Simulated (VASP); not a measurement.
Here is the system:

```
CELL_PARAMETERS angstrom
      2.77239     0.00000     0.00000
     -1.38619     2.40096     0.00000
      0.00000     0.00000    33.03075
ATOMIC_POSITIONS crystal
  Re 0.66667 0.33333 0.33024
  Re 0.33333 0.66667 0.26233
  Re 0.66667 0.33333 0.46605
  Re 0.33333 0.66667 0.39814
  Re 0.66667 0.33333 0.60186
  Re 0.33333 0.66667 0.53395
  Re 0.66667 0.33333 0.73767
  Re 0.33333 0.66667 0.66976
```

These are PBE GGA, VASP's PBE PAW potentials (set 64) (plane waves; VASP 6.6.1) values and carry that method's errors. Numerical set-up: PREC = Normal, EDIFF = 1E-5, 400 eV cut-off, 11×11×1 Γ-centred mesh, first-order Methfessel-Paxton smearing of 0.10 eV, potentials Re.

**Question.** The ions are relaxed. What does this cell relax into?

**Answer.** 
```
CELL_PARAMETERS angstrom
      2.77239     0.00000     0.00000
     -1.38619     2.40096     0.00000
      0.00000     0.00000    33.03075
ATOMIC_POSITIONS crystal
  Re 0.66667 0.33333 0.32823
  Re 0.33333 0.66667 0.26453
  Re 0.66667 0.33333 0.46481
  Re 0.33333 0.66667 0.39889
  Re 0.66667 0.33333 0.60111
  Re 0.33333 0.66667 0.53519
  Re 0.66667 0.33333 0.73547
  Re 0.33333 0.66667 0.67177
```

**Question.** How much energy does the relaxation gain?

**Answer.** The energy (σ→0) changes by -28.8 meV/atom, in 8 ionic steps.

```
step  E(σ→0) (eV)  max force (eV/Å)  pressure (GPa)  volume (Å³)
----  -----------  ----------------  --------------  -----------
1        -96.9832             1.332           -3.64       219.87
2        -97.1945             0.449           -2.19       219.87
3        -97.2008             0.433           -1.83       219.87
4        -97.2122             0.112           -1.60       219.87
5        -97.2122             0.107           -1.60       219.87
6        -97.2131             0.063           -1.64       219.87
7        -97.2132             0.059           -1.65       219.87
8        -97.2135             0.028           -1.56       219.87
```

The cell is a thin slab with vacuum, built from Re (hcp): (001) face. VASP warned that the highest band is occupied, so more bands are needed.
